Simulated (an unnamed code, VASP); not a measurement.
# HC4 (armchair C ribbon N=8 H edges) in two plane-wave programs

Wanted: the spread between two codes on one cell, functional and k mesh. Of the first pair: The structure shown is the start of the unnamed-code relaxation below; VASP solves that cell, so the two are compared at the walk's first step.

Calculated with the unnamed code; plane waves, with VASP 6.6.1 beside it; PBE.

## (1) Starting point

The cell holds 20 atoms: 16 C and 4 H. Its edges and angles: a = 17.462 Å, b = 7.000 Å, c = 4.260 Å, α = 90.0°, β = 90.0°, γ = 90.0°. Vacuum lies along a and b. The structure's axis is c.

## (2) the unnamed code: relaxation, PBE

The unnamed code runs on its default PAW (the set named soft_2) files.

The two programs are compared at the cell with which this relaxation starts, whose forces are those of its first step.

The input, input.yaml:

```yaml
crystal:
  lattice:
    - [17.462, 0.0, 0.0]
    - [0.0, 7.0, 0.0]
    - [0.0, 0.0, 4.26]
  atoms:
    - { symbol: C, position: [0.253501728, 0.5, 0.0] }
    - { symbol: C, position: [0.394351124, 0.5, 0.0] }
    - { symbol: C, position: [0.53520052, 0.5, 0.0] }
    - { symbol: C, position: [0.676049915, 0.5, 0.0] }
    - { symbol: C, position: [0.253501728, 0.5, 0.333333333] }
    - { symbol: C, position: [0.394351124, 0.5, 0.333333333] }
    - { symbol: C, position: [0.53520052, 0.5, 0.333333333] }
    - { symbol: C, position: [0.676049915, 0.5, 0.333333333] }
    - { symbol: H, position: [0.799541111, 0.5, 0.374413146] }
    - { symbol: H, position: [0.200435231, 0.5, 0.458920188] }
    - { symbol: C, position: [0.323926426, 0.5, 0.5] }
    - { symbol: C, position: [0.464775822, 0.5, 0.5] }
    - { symbol: C, position: [0.605625218, 0.5, 0.5] }
    - { symbol: C, position: [0.746474613, 0.5, 0.5] }
    - { symbol: C, position: [0.323926426, 0.5, 0.833333333] }
    - { symbol: C, position: [0.464775822, 0.5, 0.833333333] }
    - { symbol: C, position: [0.605625218, 0.5, 0.833333333] }
    - { symbol: C, position: [0.746474613, 0.5, 0.833333333] }
    - { symbol: H, position: [0.200435231, 0.5, 0.874413146] }
    - { symbol: H, position: [0.799541111, 0.5, 0.958920188] }
kpoints:
  mp_grid: { grid: [1, 1, 19] }
scf:
  occupations: { method: fermi_dirac, width: 0.05 }
hamiltonian:
  xc: pbe
relax:
  cell: { fix: [a, b, alpha, beta, gamma] }
  max_steps: 45
  f_tol: 0.03
```

The run is started by

```bash
$ dft run input.yaml --threads 4 --pin off --max-ram 16384MiB --backend cpu --events-out ev --progress --plain --runs-dir out
```

Numbers of over 12 decimals in the logs are rounded to 6 here.

The program printed:

```text
Engine: dft, aarch64-unknown-linux-gnu
Pseudopotentials: kind: paw
Pseudopotential: C, paw, valence charge 4, recommended cutoff 420 eV (normal), C.paw
Pseudopotential: H, paw, valence charge 1, recommended cutoff 420 eV (normal), H.paw
Functional definition: PBE
  parameter kappa = 0.804
  parameter beta = 0.066725
  exchange = pbe_x(kappa = kappa, mu = beta*pi^2/3)
  correlation = pbe_c(beta = beta)
Crystal: 20 atoms, lattice volume = 520.717 Å³
Basis set: ecut = 420 eV, 10167 PW (Γ), exchange–correlation on 240×96×60 points (8 copies of the dense FFT grid, shifted against one another)
Bands: 54, of which v1, the nominal top of the filled ones, is band 34 counted from 1 (33 counted from 0)
Symmetry: 8 space group operations
Space group: Pmma (ITA 51), of the structure as read, at distance tolerance 8.0e-5 Å
k-points: 10 of 19
Non-local potential: C, projectors of the file, l = 0: 2, l = 1: 2, l = 2: 1
Non-local potential: H, projectors of the file, l = 0: 2, l = 1: 1
PAW form: soft (Blöchl's): semilocal exchange-correlation on the pseudo side does not see the compensation charge
PAW one-centre angular grid: C, 110 points (default); XC on 64 Gauss nodes
PAW one-centre angular grid: H, 110 points (default); XC on 64 Gauss nodes
Initial density: superposition of atomic densities (neutral atoms: chi_scale 0, normalization atom), corrected by the library's trained network
Initial wavefunctions: pseudopotential atomic-orbital guess
Functional: x = pbe(κ = 0.804, μ = 0.219515), c = pbe(β = 0.066725)
SCF iter   1: F=—  HF=-4078.057753 eV  |F-HF|=—  |Δ(HF+E_count)|=         —  Δρ=2.43e-3  dr2=1.16e-1  ethr=1.77e-3  ⟨swp⟩=9.8  Hψ=3200  notcnv=0  defer=84
preconditioner: auto → Resta (q_TF=auto, 1.943 Å⁻¹)  ε∞=1.9  [insulator: Δε(μ)=0.228 eV  Ē_g=14.173 eV  σ=0.050 eV  W_gap=0.81  n_scr=72 (ndim 8)  ℏωp=13.4 eV  f_vac=0.622  D(μ)=0.36/eV (n_scr^D=0)  ε∞_Penn≈1.9  vacuum switching on, ρ_ref=1.5e-2 e/Å³]
SCF iter   2: F=—  HF=-4078.039918 eV  |F-HF|=—  |Δ(HF+E_count)|=   1.78e-2  Δρ=2.02e-3  dr2=4.48e-2  ethr=1.71e-4  ⟨swp⟩=2.5  Hψ=885  notcnv=0  defer=121
SCF iter   3: F=—  HF=-4078.032854 eV  |F-HF|=—  |Δ(HF+E_count)|=   7.06e-3  Δρ=9.25e-4  dr2=5.66e-3  ethr=6.59e-5  ⟨swp⟩=2.0  Hψ=697  notcnv=0  defer=121
SCF iter   4: F=—  HF=-4078.033122 eV  |F-HF|=—  |Δ(HF+E_count)|=   2.69e-4  Δρ=3.13e-4  dr2=5.97e-4  ethr=8.32e-6  ⟨swp⟩=2.2  Hψ=731  notcnv=0  defer=121
SCF iter   5: F=—  HF=-4078.033548 eV  |F-HF|=—  |Δ(HF+E_count)|=   4.26e-4  Δρ=9.27e-5  dr2=3.65e-5  ethr=8.77e-7  ⟨swp⟩=2.0  Hψ=774  notcnv=0  defer=121
SCF iter   6: F=—  HF=-4078.033675 eV  |F-HF|=—  |Δ(HF+E_count)|=   1.27e-4  Δρ=2.83e-5  dr2=3.37e-6  ethr=5.37e-8  ⟨swp⟩=2.3  Hψ=885  notcnv=0  defer=121
SCF iter   7: F=—  HF=-4078.033676 eV  |F-HF|=—  |Δ(HF+E_count)|=   1.31e-6  Δρ=6.04e-6  dr2=1.86e-7  ethr=4.96e-9  ⟨swp⟩=2.3  Hψ=717  notcnv=0  defer=121
SCF iter   8: F=-4078.033676 eV  HF=-4078.033676 eV  |F-HF|=4.24e-8  |Δ(HF+E_count)|=   7.64e-8  Δρ=2.48e-6  dr2=2.65e-8  ethr=1.47e-10  ⟨swp⟩=5.0  Hψ=1766  notcnv=0
SCF 1 converged in 8 iterations: F = -4078.033676 eV  dr2 = 2.65e-8
  greatest PAW one-centre occupation: 0.674 electrons in one spin orbital (limit 2), on the C atom at site 16 (counted from 0), in its partial waves of l = 0
relax step   1: F+E_penalty+E_count = -4078.03367619 eV  Δ(F+E_penalty+E_count) = +0.000e0 eV  max|allowed force component| = 2.438e0 eV/Å  Δτ_max = 0.0000 Å  P = +0.529 GPa  Ω = 520.717 Å³  fix = [a, b, alpha, beta, gamma]  reactions: a +0.604, b +0.105 GPa  (8 SCF iters, dr2 threshold 1.00e-7 eV, accepted)
[...]
relax step   3: F+E_penalty+E_count = -4078.24707816 eV  Δ(F+E_penalty+E_count) = -1.604e-2 eV  max|allowed force component| = 4.578e-2 eV/Å  Δτ_max = 0.0152 Å  P = +0.065 GPa  Ω = 525.018 Å³  energy of the carried Pulay correction = -4.406e-3 eV  fix = [a, b, alpha, beta, gamma]  reactions: a +0.000, b +0.094 GPa  (6 SCF iters, dr2 threshold 2.00e-6 eV, accepted)
[...]
relax step   4: F+E_penalty+E_count = -4078.24715906 eV  Δ(F+E_penalty+E_count) = -8.090e-5 eV  max|allowed force component| = 1.430e-2 eV/Å  Δτ_max = 0.0018 Å  P = +0.028 GPa  Ω = 525.133 Å³  energy of the carried Pulay correction = -4.522e-3 eV  fix = [a, b, alpha, beta, gamma]  reactions: a -0.004, b +0.094 GPa  (5 SCF iters, dr2 threshold 1.31e-7 eV, accepted)
[...]
relax step   5: F+E_penalty+E_count = -4078.25154930 eV  Δ(F+E_penalty+E_count) = -4.390e-3 eV  max|allowed force component| = 1.382e-2 eV/Å  Δτ_max = 0.0000 Å  P = +0.039 GPa  Ω = 525.133 Å³  fix = [a, b, alpha, beta, gamma]  reactions: a -0.006, b +0.116 GPa  stress off target by 6.46e-3 GPa on what of the cell is left free  SCF on the basis re-selected at this cell (its energy is not comparable with the rows above)  (6 SCF iters)
basis re-selected at this cell: Δ(F+E_penalty+E_count) = -4.390e-3 eV, ΔP = +0.010 GPa vs the last step (what re-selecting the basis moved, of the pressure what is left beyond the Pulay correction that the steps carried, after the strain that the cell walked since its last selection, with what the two solves' SCF thresholds leave and, on support functions, any second-order correction that the steps lacked; it is no m [...]
SCF converged after 6 iterations
Free energy (F): -4078.251549 eV
Harris-Foulkes:  -4078.251549 eV  (|F-HF|=5.56e-10)
Internal energy: -4078.248754 eV  (E = F + TS)
E sigma→0 (E₀):  -4078.250152 eV
Entropy (-TS):   -0.002795 eV (-0.140 meV/atom)
Fermi energy:    -0.805544 eV
--- Per-component energies (eV) ---
  E_band       = -659.081594
  E_kinetic    = 1505.359908
  E_local      = -13606.929987  (includes V_loc(G=0)·N_el)
  E_nonlocal   = 443.814049
  E_hartree    = 6052.376998
  E_xc         = -802.206721
  E_vxc        = -994.597160  (∫ρ·V_xc dr)
  E_paw        = -1591.632915  (= ΣΔE_a)
  E_vpaw       = -111.477647  (= ΣTr[D̂ρ^β])
  E_aug_tail   = -0.005427  (compensation charges beyond the density's cutoff)
  E_ewald      = 3920.975341
  E_smearing   = -0.002795  (= −TS)
  E_closure    = -0.000000  (closes the sum)
  Σ components = -4078.251549   (vs F -4078.251549, Δ=0.00e0)
--- Forces (eV/Å), atoms counted from 1 ---
  atom   1  C     -0.00556191     0.00000000     0.01382105
  atom   2  C     -0.00172234    -0.00000000    -0.00719581
  atom   3  C      0.00010915     0.00000000     0.00101410
  atom   4  C     -0.00331851    -0.00000000    -0.00176775
  atom   5  C     -0.00556191    -0.00000000    -0.01382105
  atom   6  C     -0.00172234     0.00000000     0.00719581
  atom   7  C      0.00010915    -0.00000000    -0.00101410
  atom   8  C     -0.00331851     0.00000000     0.00176775
  atom   9  H     -0.00439419    -0.00000000    -0.00326944
  atom  10  H      0.00439419     0.00000000     0.00326944
  atom  11  C      0.00331851    -0.00000000    -0.00176775
  atom  12  C     -0.00010915     0.00000000     0.00101410
  atom  13  C      0.00172234    -0.00000000    -0.00719581
  atom  14  C      0.00556191     0.00000000     0.01382105
  atom  15  C      0.00331851     0.00000000     0.00176775
  atom  16  C     -0.00010915    -0.00000000    -0.00101410
  atom  17  C      0.00172234     0.00000000     0.00719581
  atom  18  C      0.00556191    -0.00000000    -0.01382105
  atom  19  H      0.00439419    -0.00000000    -0.00326944
  atom  20  H     -0.00439419     0.00000000     0.00326944
  max |Σ_I F_I| component: 2.60e-18 eV/Å
--- Stress (GPa, compression-positive) ---
       -0.006371      -0.000000       0.000000
       -0.000000       0.115850       0.000000
        0.000000       0.000000       0.006457
  P = ⅓ Tr σ = 0.0386 GPa (0.386 kbar)
--- Relaxed structure (4 steps of the walk, 4 accepted, 1 SCFs on fresh bases) ---
  F+E_penalty+E_count = -4078.25154930 eV   max|allowed force component| = 1.382e-2 eV/Å   (the final SCF, on the basis selected at the relaxed cell)
  cell:  # Å, volume = 525.1326 Å³
    - [17.462, 0, 0]
    - [0, 7.0, 0]
    - [0, 0, 4.296126]
  atoms:
    - { symbol: C, position: [0.254439, 0.5, 0.0071922] }
    - { symbol: C, position: [0.393957, 0.5, -9.772451094566294e-5] }
    - { symbol: C, position: [0.535234, 0.5, 0.000606498] }
    - { symbol: C, position: [0.676550, 0.5, -0.000611019] }
    - { symbol: C, position: [0.254439, 0.5, 0.326141] }
    - { symbol: C, position: [0.393957, 0.5, 0.333431] }
    - { symbol: C, position: [0.535234, 0.5, 0.332727] }
    - { symbol: C, position: [0.676550, 0.5, 0.333944] }
    - { symbol: H, position: [0.800443, 0.5, 0.387668] }
    - { symbol: H, position: [0.199533, 0.5, 0.445665] }
    - { symbol: C, position: [0.323427, 0.5, 0.499389] }
    - { symbol: C, position: [0.464743, 0.5, 0.500606] }
    - { symbol: C, position: [0.606019, 0.5, 0.499902] }
    - { symbol: C, position: [0.745537, 0.5, 0.507192] }
    - { symbol: C, position: [0.323427, 0.5, 0.833944] }
    - { symbol: C, position: [0.464743, 0.5, 0.832727] }
    - { symbol: C, position: [0.606019, 0.5, 0.833431] }
    - { symbol: C, position: [0.745537, 0.5, 0.826141] }
    - { symbol: H, position: [0.199533, 0.5, 0.887668] }
    - { symbol: H, position: [0.800443, 0.5, 0.945665] }
```

Run time: 30 s. Hardware: 4 threads of Arm Neoverse V1, shared host; peak memory 1.1 GiB.

In the SCF lines HF is the Harris–Foulkes energy and dr2 the Hartree energy of the density residual, in eV; the loop may stop once dr2 is under the threshold and the program's other checks hold. Hψ counts applications of the Hamiltonian.

[end of part 1 of 2]

[Lines on the potential files, build, host, timing and source positions are cut from VASP's logs without a mark.]

[Logs are printed without paths, hosts, clocks, repeated set-up lines and the standing remarks that a program may print on its own settings, such as how far it seeks lower states.]

[Hosts, paths, dates, database ids (printed as entryN), source tags and the programs' standing remarks are cut or masked in the printed files.]

[VASP runs that did not converge can be left out without a line of their own.]
